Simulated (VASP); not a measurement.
## SrSe (relaxed from the rock salt structure, space group Fm-3m): computed properties

Calculation: PBEsol GGA, VASP's PBE PAW potentials (set 64) (plane waves; VASP).

```json
{
  "space_group": "Fm-3m (225)",
  "cell": "a = 6.203 Å, b = 6.203 Å, c = 6.203 Å, α = 90.00°, β = 90.00°, γ = 90.00°",
  "volume_per_atom": "29.83 Å³/atom",
  "band gap (over mesh and band path)": "2.02 eV",
  "smallest direct gap (over mesh and band path)": "2.62 eV",
  "band_edge_character": "indirect, Γ to X",
  "density": "4.64 g/cm³"
}
```

```cif
data_SeSr
_chemical_formula_sum 'Sr1 Se1'
_space_group_name_H-M_alt 'P 1'
_space_group_IT_number 1
_cell_length_a 4.38620
_cell_length_b 4.38620
_cell_length_c 4.38620
_cell_angle_alpha 60.000
_cell_angle_beta 60.000
_cell_angle_gamma 60.000
loop_
_space_group_symop_operation_xyz
  'x, y, z'
loop_
_atom_site_label
_atom_site_type_symbol
_atom_site_fract_x
_atom_site_fract_y
_atom_site_fract_z
_atom_site_occupancy
Sr1 Sr 0.00000 0.00000 0.00000 1
Se1 Se 0.50000 0.50000 0.50000 1
```

The structure was generated: SrSe was put into the rock salt type (Fm-3m), which need not be its known phase. It was relaxed first, which changed the volume by -24 %. Symmetry was kept, so distortions that lower it aren't found.
